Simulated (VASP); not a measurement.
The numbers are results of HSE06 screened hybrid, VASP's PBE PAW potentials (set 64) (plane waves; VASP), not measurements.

A VASP calculation is set up with these files.

### INCAR
```
SYSTEM = Mg33O32
PREC = Normal
ENCUT = 400
EDIFF = 1E-5
NELM = 50
ALGO = Normal
LREAL = Auto
LASPH = .TRUE.
ISMEAR = 0
SIGMA = 0.05
GGA = PE
LWAVE = .FALSE.
LCHARG = .FALSE.
NELMIN = 4
ISYM = 0
NELECT = 257.0
ISPIN = 2
NUPDOWN = 1
MAGMOM = 65*0.0154
LORBIT = 10
HFSCREEN = 0.2
AEXX = 0.25
LHFCALC = .TRUE.
PRECFOCK = Fast
ISIF = 0
```

KPOINTS:
```
Automatic mesh
0
Gamma
1 1 1
0 0 0
```

**POSCAR**
```
Mg33O32
1
    8.4869590160     0.0000000000     0.0000000000
    0.0000000000     8.4869590160     0.0000000000
    0.0000000000     0.0000000000     8.4869590160
Mg O
33 32
Direct
  0.5005921538   0.9937222064   0.9942692198
  0.7555543945   0.2491229895   0.9944173053
  0.7558331052   0.9936596372   0.2494991065
  0.9996716398   0.9997586575   0.9998439647
  0.2490762733   0.2489089735   0.9990390923
  0.5008857161   0.5005639265   0.9990854509
  0.7501939156   0.7501105920   0.9998323396
  0.2489086042   0.9982158103   0.2493542430
  0.5310109727   0.2172520378   0.2195598222
  0.7509661760   0.5005944600   0.2493631092
  0.5007902373   0.9978403571   0.5011096607
  0.7511356934   0.2488074942   0.5009901474
  0.7502749678   0.9995735308   0.7503783337
  0.9935597355   0.5003726452   0.9939743881
  0.2493366502   0.7559021488   0.9940430289
  0.9984968133   0.2488998944   0.2494502629
  0.2171128389   0.5320147378   0.2179527572
  0.5008062633   0.7507723315   0.2492733397
  0.9941742040   0.9939775315   0.5008714160
  0.2196146011   0.2182871810   0.5311011361
  0.5313868505   0.5309204105   0.5325310078
  0.7557800075   0.7555091327   0.5008217804
  0.2492658626   0.9939239261   0.7559864234
  0.5006736529   0.2487462106   0.7516349784
  0.7558696284   0.5003368800   0.7562470826
  0.9936019469   0.7559364658   0.2496183731
  0.9985118736   0.5005399555   0.5012907228
  0.2490257139   0.7508625580   0.5011721948
  0.9942083413   0.2491319269   0.7558057675
  0.2490408923   0.5005866901   0.7516612542
  0.5006423686   0.7556471768   0.7562542721
  0.9996470492   0.7501679286   0.7503971684
  0.3747252176   0.3763210051   0.3740550301
  0.7556443965   0.2476783740   0.2485010784
  0.9932558087   0.5016520252   0.2484134396
  0.9943319274   0.2478610459   0.5021584120
  0.2481551930   0.2477200460   0.2486753692
  0.5023042507   0.5024286861   0.2478087804
  0.7494534166   0.7493204377   0.2507620592
  0.0003827873   0.0004260630   0.2507615822
  0.5006748415   0.2479924297   0.5010348852
  0.7557577302   0.5014202698   0.5023320488
  0.0003401825   0.7492498615   0.4995661785
  0.7492483288   0.2503415069   0.7495343387
  0.0004021020   0.4991769092   0.7496453815
  0.0003671631   0.2504963957   0.0007049696
  0.2477704727   0.7558410973   0.2482926632
  0.5017888459   0.9928897197   0.2484138504
  0.2481994885   0.5018234760   0.5024805062
  0.5019623593   0.7553330874   0.5024266577
  0.7493568398   0.0003277232   0.4995195319
  0.2482238966   0.2478127218   0.7560793578
  0.5018976645   0.5013736543   0.7566901972
  0.7499026841   0.7497117580   0.7500948945
  0.9999740180   0.9998962945   0.7501083826
  0.5017949769   0.2476394180   0.9946929811
  0.7494251934   0.4991535003   0.0006292402
  0.9999982525   0.7497614769   0.0002617272
  0.2481058218   0.9933895157   0.5021777137
  0.2505586119   0.7493185767   0.7497399662
  0.4993522817   0.0003652746   0.7495792143
  0.2478545961   0.5016825395   0.9940230280
  0.4993027795   0.7493375566   0.0005317256
  0.7498705581   0.9998631685   0.0001750878
  0.2504991695   0.0004009805   0.0007095716
```

POTCAR, in this order: Mg O (PBE.64 set). Program: vasp_gam. Read from the step before: WAVECAR.

The run wrote:

File OSZICAR:
```
       N       E                     dE             d eps       ncg     rms          rms(c)
DAV:   1    -0.455936775244E+03   -0.45594E+03   -0.79307E+00   656   0.793E+00    0.166E+00
DAV:   2    -0.456000509770E+03   -0.63735E-01   -0.17551E-01   704   0.992E-01    0.106E+00
DAV:   3    -0.455982361610E+03    0.18148E-01   -0.14193E-02   724   0.279E-01    0.673E-01
DAV:   4    -0.455977916451E+03    0.44452E-02   -0.48977E-03   732   0.167E-01    0.435E-01
DAV:   5    -0.455976373169E+03    0.15433E-02   -0.65071E-04   744   0.896E-02    0.254E-01
DAV:   6    -0.455975812571E+03    0.56060E-03   -0.20611E-04   708   0.562E-02    0.144E-01
DAV:   7    -0.455975626200E+03    0.18637E-03   -0.76003E-05   720   0.348E-02    0.827E-02
DAV:   8    -0.455975562163E+03    0.64038E-04   -0.22016E-05   430   0.176E-02    0.497E-02
DAV:   9    -0.455975539988E+03    0.22175E-04   -0.11214E-05   384   0.129E-02    0.298E-02
DAV:  10    -0.455975532554E+03    0.74337E-05   -0.39797E-06   376   0.739E-03
   1 F= -.45597553E+03 E0= -.45597553E+03  d E =-.931986E-14  mag=     1.0000
```

OUTCAR:
```
------------------------ aborting loop because EDIFF is reached ----------------------------------------
  volume of cell :      611.30
      direct lattice vectors                 reciprocal lattice vectors
     8.486959016  0.000000000  0.000000000     0.117827834  0.000000000  0.000000000
     0.000000000  8.486959016  0.000000000     0.000000000  0.117827834  0.000000000
     0.000000000  0.000000000  8.486959016     0.000000000  0.000000000  0.117827834
  FREE ENERGIE OF THE ION-ELECTRON SYSTEM (eV)
  ---------------------------------------------------
  free  energy   TOTEN  =      -455.9755325539 eV

  energy  without entropy=     -455.9755325539  energy(sigma->0) =     -455.97553255

  exchange ACFDT corr.  =         0.00000000  see jH, gK, PRB 81, 115126

 total charge

# of ion       s       p       d       tot
------------------------------------------
    1        0.148   0.175   0.075   0.399
    2        0.148   0.175   0.075   0.398
    3        0.148   0.175   0.075   0.399
    4        0.144   0.169   0.072   0.385
    5        0.144   0.169   0.072   0.385
    6        0.144   0.169   0.073   0.386
    7        0.144   0.169   0.072   0.385
    8        0.144   0.169   0.073   0.386
    9        0.182   0.205   0.090   0.476
   10        0.144   0.169   0.073   0.387
   11        0.144   0.169   0.073   0.386
   12        0.144   0.169   0.072   0.385
   13        0.144   0.169   0.072   0.385
   14        0.149   0.175   0.075   0.399
   15        0.148   0.175   0.075   0.399
   16        0.144   0.169   0.073   0.386
   17        0.183   0.206   0.090   0.480
   18        0.144   0.169   0.073   0.387
   19        0.148   0.175   0.075   0.398
   20        0.181   0.204   0.089   0.474
   21        0.182   0.205   0.090   0.478
   22        0.148   0.175   0.075   0.398
   23        0.148   0.175   0.075   0.398
   24        0.144   0.169   0.072   0.385
   25        0.148   0.175   0.075   0.399
   26        0.148   0.175   0.075   0.399
   27        0.144   0.169   0.073   0.386
   28        0.144   0.169   0.073   0.386
   29        0.148   0.175   0.075   0.398
   30        0.144   0.169   0.073   0.386
   31        0.148   0.175   0.075   0.399
   32        0.144   0.169   0.072   0.385
   33        0.252   0.311   0.144   0.707
   34        1.579   3.595   0.000   5.173
   35        1.579   3.595   0.000   5.174
   36        1.578   3.594   0.000   5.173
   37        1.587   3.565   0.000   5.152
   38        1.587   3.566   0.000   5.154
   39        1.576   3.590   0.000   5.166
   40        1.576   3.590   0.000   5.166
   41        1.587   3.563   0.000   5.150
   42        1.579   3.595   0.000   5.174
   43        1.576   3.589   0.000   5.165
   44        1.576   3.589   0.000   5.165
   45        1.576   3.590   0.000   5.166
   46        1.576   3.589   0.000   5.165
   47        1.579   3.595   0.000   5.174
   48        1.579   3.596   0.000   5.175
   49        1.587   3.565   0.000   5.152
   50        1.579   3.595   0.000   5.174
   51        1.576   3.589   0.000   5.165
   52        1.578   3.595   0.000   5.173
   53        1.579   3.596   0.000   5.174
   54        1.576   3.579   0.000   5.154
   55        1.576   3.579   0.000   5.155
   56        1.578   3.594   0.000   5.173
   57        1.576   3.590   0.000   5.166
   58        1.576   3.578   0.000   5.154
   59        1.578   3.596   0.000   5.174
   60        1.576   3.590   0.000   5.166
   61        1.576   3.589   0.000   5.165
   62        1.579   3.595   0.000   5.174
   63        1.576   3.590   0.000   5.166
   64        1.576   3.579   0.000   5.154
   65        1.576   3.589   0.000   5.165
--------------------------------------------------
tot         55.572 120.727   2.564 178.862

 magnetization (x)

# of ion       s       p       d       tot
------------------------------------------
    1        0.006   0.000   0.000   0.007
    2        0.006   0.000   0.000   0.007
    3        0.007   0.000   0.000   0.007
    4        0.006   0.000   0.000   0.006
    5        0.008   0.000   0.000   0.008
    6        0.008   0.000   0.000   0.008
    7        0.006   0.000   0.000   0.006
    8        0.008   0.000   0.000   0.008
    9        0.013   0.002   0.000   0.015
   10        0.008   0.000   0.000   0.008
   11        0.008   0.000   0.000   0.008
   12        0.008   0.000   0.000   0.008
   13        0.006   0.000   0.000   0.006
   14        0.007   0.000   0.000   0.007
   15        0.007   0.000   0.000   0.007
   16        0.008   0.000   0.000   0.008
   17        0.014   0.002   0.000   0.016
   18        0.008   0.000   0.000   0.008
   19        0.006   0.000   0.000   0.007
   20        0.013   0.002   0.000   0.015
...
```
(Selected blocks of OUTCAR.)

### OUTCAR
```
 val. band max:        7.5016146852   @ k =   0.0000   0.0000   0.0000

 cond. band min:       8.0126274161   @ k =   0.0000   0.0000   0.0000


 Fermi energy:         7.7664041975

 spin component 1

 k-point     1 :       0.0000    0.0000    0.0000
  band No.  band energies     occupation
      1     -16.9380      1.00000
      2     -16.2689      1.00000
      3     -16.2253      1.00000
      4     -16.2228      1.00000
      5     -16.2223      1.00000
      6     -16.1343      1.00000
      7     -16.1321      1.00000
      8     -15.9005      1.00000
      9     -15.8975      1.00000
     10     -15.8961      1.00000
     11     -15.7616      1.00000
     12     -15.6943      1.00000
     13     -15.6935      1.00000
     14     -15.6916      1.00000
     15     -15.6262      1.00000
     16     -15.6242      1.00000
     17     -15.6218      1.00000
     18     -15.5988      1.00000
     19     -15.5981      1.00000
     20     -15.4844      1.00000
     21     -15.4828      1.00000
     22     -15.4806      1.00000
     23     -15.4345      1.00000
     24     -15.3621      1.00000
     25     -15.3604      1.00000
     26     -15.3596      1.00000
     27     -15.2115      1.00000
     28     -15.2103      1.00000
     29     -15.2088      1.00000
     30     -15.1242      1.00000
     31     -15.1234      1.00000
     32     -15.1221      1.00000
     33      -3.1312      1.00000
     34      -3.0052      1.00000
     35      -3.0042      1.00000
     36      -3.0035      1.00000
     37      -2.5901      1.00000
     38      -2.4247      1.00000
     39      -2.4244      1.00000
     40      -1.9131      1.00000
     41      -1.9128      1.00000
     42      -1.9119      1.00000
     43      -1.9024      1.00000
     44      -1.8891      1.00000
     45      -1.8873      1.00000
     46      -1.8287      1.00000
     47      -1.8273      1.00000
     48      -1.8260      1.00000
     49      -1.7614      1.00000
...
```

The cell is charged, with a uniform compensating background. The supercell is sampled at Γ alone, which is coarse: total energies, pressure and levels can be off, energies of defects by several tenths of an eV.

The cell is a supercell with a defect, built from MgO (rock salt): Mg_i, charge +1. The unpaired electron isn't bound tightly to the interstitial: its moment is spread over the whole cell, with only 0.012 μB on the interstitial Mg (ion 33). The state is thus closer to Mg_i with charge +2 and an electron at the bottom of the conduction band. The "val. band max" of 7.50 eV is this electron's level, not the top of the valence band of MgO. The cell's shape comes from a PBE relaxation.
